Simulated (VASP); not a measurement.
# NaTl (P1) in VASP: single point with r2SCAN

Aim: the single point of NaTl with r2SCAN.

All numbers are computed with VASP 6.6.1; they aren't measurements. Logs are shortened: lines on timing, memory, paths and dates and some standing lists are left out, and cuts for length are marked.

## 1. The cell of the first run

The typed cell holds 4 atoms: a = 5.135 Å, b = 5.135 Å, c = 5.132 Å, α = 59.93°, β = 59.47°, γ = 60.04°.

## 2. Single point, r2SCAN

POSCAR reads:

```
NaTl
1.0
    0.0130932800      3.6460839800      3.6159401400
    3.6334693500      0.0000754700      3.6289589400
    3.6158388500      3.6414712900      0.0177059600
Tl Na
2 2
Direct
    0.5206570000      0.5059750000      0.4944230000
    0.7644220000      0.7544850000      0.7405670000
    0.9866090000      0.9822800000      0.0053910000
    0.2514070000      0.2736690000      0.2485480000
```

INCAR.step1 reads:

```
SYSTEM = NaTl
  ALGO = Normal
  EDIFF = 1E-4
  ENCUT = 520
  GGA = PE
  ISMEAR = -1
  LASPH = .True.
  LCHARG = .False.
  LREAL = .False.
  LWAVE = .True.
  NBANDS = 28
  NELM = 100
  PREC = Accurate
  SIGMA = 0.1
```

INCAR.step2 reads:

```
SYSTEM = NaTl
  ALGO = Normal
  EDIFF = 1E-6
  ENCUT = 520
  ISIF = 2
  ISMEAR = -1
  ISTART = 1
  LASPH = .True.
  LCHARG = .False.
  LMIXTAU = .True.
  LREAL = .False.
  LWAVE = .False.
  METAGGA = R2SCAN
  NBANDS = 28
  NELM = 100
  PREC = Accurate
  SIGMA = 0.1
```

KPOINTS reads:

```
Automatic mesh
0
Gamma
  4 4 4
  0 0.5 0
```

Potentials or basis: VASP PAW PBE potentials, release 64 (Tl_d, Na_pv).

On the command line:

```bash
$ cat potpaw_PBE.64/Tl_d/POTCAR potpaw_PBE.64/Na_pv/POTCAR > POTCAR
$ cp INCAR.step1 INCAR
$ mpirun -np 1 vasp_std > vasp.out
$ cp INCAR.step2 INCAR
$ mpirun -np 1 vasp_std > vasp.out
```

OUTCAR:

```text
SYSTEM = NaTl
   EDIFF = 1E-6
   ENCUT = 520
   ISIF = 2
   ISMEAR = -1
   ISTART = 1
   LASPH = .True.
   LREAL = .False.
   METAGGA = R2SCAN
   NELM = 100
   PREC = Accurate

 ion  position               nearest neighbor table
   1  0.521  0.506  0.494-   4 3.05   2 3.10   4 3.14   2 3.14   4 3.15   2 3.15   2 3.16   4 3.22
                             3 3.41
   2  0.764  0.754  0.741-   3 3.00   3 3.07   1 3.10   1 3.14   1 3.15   1 3.16   3 3.25   3 3.25

   3  0.987  0.982  0.005-   2 3.00   2 3.07   2 3.25   2 3.25   1 3.41
   4  0.251  0.274  0.249-   1 3.05   1 3.14   1 3.15   1 3.22

  LATTYP: Found a triclinic cell.
 ALAT       =     5.1350874305
 B/A-ratio  =     1.4191545555
 C/A-ratio  =     1.0000439821
 COS(alpha) =     0.0000286891
 COS(beta)  =     0.4994238270
 COS(gamma) =     0.7104845079

  Lattice vectors:

 A1 = (  -0.0130932800,  -3.6460839800,  -3.6159401400)
 A2 = (   0.0045372200,  -7.2874798000,  -0.0046871600)
 A3 = (  -3.6334693500,  -0.0000754700,  -3.6289589400)

Analysis of symmetry for initial positions (statically):
=====================================================================
 Subroutine PRICEL returns:
 Original cell was already a primitive cell.

 Routine SETGRP: Setting up the symmetry group for a
 triclinic supercell.

 Subroutine GETGRP returns: Found  1 space group operations
 (whereof  1 operations were pure point group operations)
 out of a pool of  2 trial point group operations.

The static configuration has the point symmetry C_1 .

Analysis of symmetry for dynamics (positions and initial velocities):
=====================================================================
 Subroutine PRICEL returns:
 Original cell was already a primitive cell.

 Routine SETGRP: Setting up the symmetry group for a
 triclinic supercell.

 Subroutine GETGRP returns: Found  1 space group operations
 (whereof  1 operations were pure point group operations)
 out of a pool of  2 trial point group operations.

The dynamic configuration has the point symmetry C_1 .

 Subroutine INISYM returns: Found  1 space group operations
 (whereof  1 operations are pure point group operations),
 and found     1 'primitive' translations

----------------------------------------------------------------------------------------

                                     Primitive cell

  volume of cell :      95.2775

  direct lattice vectors                    reciprocal lattice vectors
     0.013093280  3.646083980  3.615940140    -0.138697490  0.137045979  0.138867026
     3.633469350  0.000075470  3.628958940     0.137522358 -0.137224703  0.137870693
     3.615838850  3.641471290  0.017705960     0.138870330  0.137397542 -0.139045788

  length of vectors
     5.135087431  5.135313283  5.131755766     0.239379709  0.238225410  0.239784871

  position of ions in fractional coordinates (direct lattice)
     0.520657000  0.505975000  0.494423000
     0.764422000  0.754485000  0.740567000
     0.986609000  0.982280000  0.005391000
     0.251407000  0.273669000  0.248548000

  ion indices of the primitive-cell ions
   primitive index   ion index
                 1           1
                 2           2
                 3           3
                 4           4

----------------------------------------------------------------------------------------

 KPOINTS: Automatic mesh

Automatic generation of k-mesh.
 Grid dimensions read from file:
 generate k-points for:    4    4    4

 Generating k-lattice:

  Cartesian coordinates                     Fractional coordinates (reciprocal lattice)
    -0.034674373  0.034261495  0.034716757     0.250000000 -0.000000000 -0.000000000
     0.034380589 -0.034306176  0.034467673     0.000000000  0.250000000  0.000000000
     0.034717582  0.034349386 -0.034761447     0.000000000  0.000000000  0.250000000

  Length of vectors
     0.059844927  0.059556353  0.059946218

  Shift w.r.t. Gamma in fractional coordinates (k-lattice)
     0.000000000  0.500000000  0.000000000

 Subroutine IBZKPT returns following result:
 ===========================================

 Found     32 irreducible k-points:

 Following reciprocal coordinates:
            Coordinates               Weight
  0.000000  0.125000  0.000000      2.000000
  0.250000  0.125000 -0.000000      2.000000
  0.500000  0.125000 -0.000000      2.000000
 -0.250000  0.125000  0.000000      2.000000
  0.000000  0.375000 -0.000000      2.000000
  0.250000  0.375000  0.000000      2.000000
[... 16 lines left out ...]
  0.500000 -0.125000  0.250000      2.000000
 -0.250000 -0.125000  0.250000      2.000000
 [... further k-points ...]
   k-points           NKPTS =     32   k-points in BZ     NKDIM =     32   number of bands    NBANDS=     28
   number of dos      NEDOS =    301   number of ions     NIONS =      4
   total plane-waves  NPLWV =  64000
   dimension x,y,z NGX =    40 NGY =   40 NGZ =   40
   dimension x,y,z NGXF=    80 NGYF=   80 NGZF=   80
   ions per type =               2   2
   NGX,Y,Z   is equivalent  to a cutoff of  12.95, 12.95, 12.96 a.u.
   NGXF,Y,Z  is equivalent  to a cutoff of  25.90, 25.90, 25.92 a.u.
 SYSTEM =  NaTl
   PREC   = accura    normal or accurate (medium, high low for compatibility)
   ISTART =      1    job   : 0-new  1-cont  2-samecut
   ICHARG =      0    charge: 1-file 2-atom 10-const
   ISPIN  =      1    spin polarized calculation?
   LNONCOLLINEAR =      F non collinear calculations
   LSORBIT =      F    spin-orbit coupling
   LASPH  =      T    aspherical Exc in radial PAW
   ENCUT  =  520.0 eV  38.22 Ry    6.18 a.u.   9.55  9.55  9.54*2*pi/ulx,y,z
   NELM   =    100;   NELMIN=  2; NELMDL=  0     # of ELM steps
   EDIFF  = 0.1E-05   stopping-criterion for ELM
   LREAL  =      F    real-space projection
   EDIFFG = 0.1E-04   stopping-criterion for IOM
   NSW    =      0    number of steps for IOM
   IBRION =     -1    ionic relax: 0-MD 1-quasi-New 2-CG
   NFREE  =      0    steps in history (QN), initial steepest desc. (CG)
   ISIF   =      2    stress and relaxation
   ISYM   =      2    0-nonsym 1-usesym 2-fastsym
   POTIM  = 0.5000    time-step for ionic-motion
   TEBEG  =    0.0;   TEEND  =   0.0 temperature during run
   PSTRESS=    0.0 pullay stress
   NELECT =      40.0000    total number of electrons
   NUPDOWN=      -1.0000    fix difference up-down
   EMIN   =  10.00;   EMAX   =-10.00  energy-range for DOS
   EFERMI =   0.00;   METHOD = LEGACY
   ISMEAR =    -1;   SIGMA  =   0.10  broadening in eV -4-tet -1-fermi 0-gaus
   EFERMI_NEDOS =   21; number of points for ismear=-14 and -15
   IALGO  =     38    algorithm
   IMIX   =      4    mixing-type and parameters
     AMIX     =   0.40;   BMIX     =  1.00
     AMIX_MAG =   1.60;   BMIX_MAG =  1.00
  volume/ion in A,a.u.               =      23.82       160.74
  Fermi-wavevector in a.u.,A,eV,Ry     =   1.225833  2.316489 20.445028  1.502667
  Thomas-Fermi vector in A             =   2.360857
   LORBIT       =      0    0 simple, 1 ext, 2 COOP (PROOUT), +10 PAW based schemes
   METAGGA = R2SCAN    functional components
   LHFCALC =     F    Hartree Fock is set to
   AEXX    =    0.0000 exact exchange contribution
   IVDW    =     0    specifies the selected vdW correction
   LEPSILON=     F    determine dielectric tensor
   LRPA    =     F    only Hartree local field effects (RPA)
 non-spin polarized calculation
  energy-cutoff  :      520.00
  volume of cell :       95.28
 maximum number of plane-waves:      2593
 NGX is ok and might be reduce to    40
   NGX = 19   NGY = 19   NGZ = 19

 number of electron      39.9999996 magnetization

 Free energy of the ion-electron system (eV)
  ---------------------------------------------------
  ext. energy  EPLUGINS =         0.00000000
  ---------------------------------------------------
  free energy    TOTEN  =      -114.02925242 eV

  energy without entropy =     -114.00170117  energy(sigma->0) =     -114.01547680

 E-fermi :   5.4314     XC(G=0): -10.1330

 val. band max:        5.2679999470   @ k =   0.2500   0.3750   0.2500
 cond. band min:       5.4722810835   @ k =   0.0000   0.1250   0.0000
 fundamental gap:      0.2042811365
 Fermi energy:         5.4314218275

 k-point     1 :       0.0000    0.1250    0.0000
  band No.  band energies     occupation
      1     -21.0529      2.00000
      2     -21.0217      2.00000
      3     -20.9961      2.00000
      4     -20.9756      2.00000
      5     -20.9716      2.00000
      6     -20.9695      2.00000
[... 20 lines left out ...]
     27      10.4283      0.00000
     28      10.7268      0.00000

 k-point     2 :       0.2500    0.1250   -0.0000
  band No.  band energies     occupation
      1     -21.0557      2.00000
      2     -21.0194      2.00000
      3     -21.0000      2.00000
      4     -20.9776      2.00000
      5     -20.9693      2.00000
      6     -20.9664      2.00000
[... 20 lines left out ...]
     27      11.0896      0.00000
     28      11.7811      0.00000

 k-point     3 :       0.5000    0.1250   -0.0000
  band No.  band energies     occupation
      1     -21.0542      2.00000
      2     -21.0235      2.00000
      3     -21.0063      2.00000
      4     -20.9764      2.00000
      5     -20.9677      2.00000
      6     -20.9621      2.00000
[... 20 lines left out ...]
     27      12.8529      0.00000
     28      13.1444      0.00000

 k-point     4 :      -0.2500    0.1250    0.0000
  band No.  band energies     occupation
      1     -21.0499      2.00000
      2     -21.0284      2.00000
      3     -21.0020      2.00000
      4     -20.9723      2.00000
      5     -20.9716      2.00000
      6     -20.9649      2.00000
[... 578 lines left out ...]
     27      12.3975      0.00000
     28      13.3466      0.00000

 k-point    23 :       0.5000   -0.1250    0.2500
  band No.  band energies     occupation
      1     -21.0536      2.00000
      2     -21.0243      2.00000
      3     -21.0051      2.00000
      4     -20.9844      2.00000
      5     -20.9647      2.00000
      6     -20.9586      2.00000
[... 20 lines left out ...]
     27      13.0732      0.00000
     28      13.7190      0.00000

 k-point    24 :      -0.2500   -0.1250    0.2500
  band No.  band energies     occupation
      1     -21.0581      2.00000
      2     -21.0166      2.00000
      3     -21.0076      2.00000
      4     -20.9798      2.00000
      5     -20.9664      2.00000
      6     -20.9617      2.00000
[... 20 lines left out ...]
     27      12.6800      0.00000
     28      13.4712      0.00000

 [... further k-points ...]

------------------------ aborting loop because EDIFF is reached ----------------------------------------

  FORCE on cell =-STRESS in cart. coord.  units (eV):
  Direction    XX          YY          ZZ          XY          YZ          ZX
  --------------------------------------------------------------------------------------
  -------------------------------------------------------------------------------------
  Total        1.7871414      1.8570365      1.7871700      0.5242348      0.4976695     -0.5236889
  in kB       30.0524029     31.2277525     30.0528839      8.8154835      8.3687631     -8.8063032
  external PRESSURE =      30.4443464 kB  Pullay stress =       0.0000000 kB

 VOLUME and BASIS-vectors are now :
 -----------------------------------------------------------------------------
  energy-cutoff  :      520.00
  volume of cell :       95.28
      direct lattice vectors                 reciprocal lattice vectors
     0.013093280  3.646083980  3.615940140    -0.138697490  0.137045979  0.138867026
     3.633469350  0.000075470  3.628958940     0.137522358 -0.137224703  0.137870693
     3.615838850  3.641471290  0.017705960     0.138870330  0.137397542 -0.139045788

 POSITION                                       TOTAL-FORCE (eV/Angst)
 -----------------------------------------------------------------------------------
      3.63302      3.69882      3.72758         0.052782     -0.195714     -0.121849
      5.42918      5.48396      5.51521        -0.013897      0.045333     -0.153612
      3.60150      3.61696      7.13227         0.130050      0.081862      0.368152
      1.89637      1.82175      1.90661        -0.168935      0.068519     -0.092691
 -----------------------------------------------------------------------------------
    total drift:                                0.028262     -0.006460     -0.000918

  FREE ENERGIE OF THE ION-ELECTRON SYSTEM (eV)
  ---------------------------------------------------
  free  energy   TOTEN  =      -114.0292524226 eV

  energy  without entropy=     -114.0017011694  energy(sigma->0) =     -114.01547680
```

Run time: 5.3 min. Hardware: 1 thread of Intel Xeon Platinum 8259CL at 2.50GHz (Skylake/Cascade Lake), shared host; peak memory 0.29 GiB.

What came out:

- Free energy: -114.0293 eV
- Pressure: 3.0 GPa
- Largest force: 0.399 eV/Å
- Band gap on the k mesh: zero (bands 20 and 21 overlap by 0.65 eV)

Forces in eV/Å, atoms in the order of the input:
```
Tl   0.053 -0.196 -0.122
Tl  -0.014  0.045 -0.154
Na   0.130  0.082  0.368
Na  -0.169  0.069 -0.093
```

Levels at points of the mesh, in eV from the Fermi level:
```csv
k point,band 17,band 18,band 19,band 20,band 21,band 22,band 23,band 24
"(0.00, 0.12, 0.00)",-9.86,-3.08,0.04,0.22,0.42,2.10,2.20,2.42
```

Caveat: the k points lie up to 0.38 Å⁻¹ apart, too coarse for converged energies and pressures of a metal; the PAW data sets were made with another functional, which shifts forces and pressure a little; spin-orbit coupling is left out, which moves the levels of the heavy elements.

The gap in the log of VASP goes by the Fermi energy; the results here count the filled bands.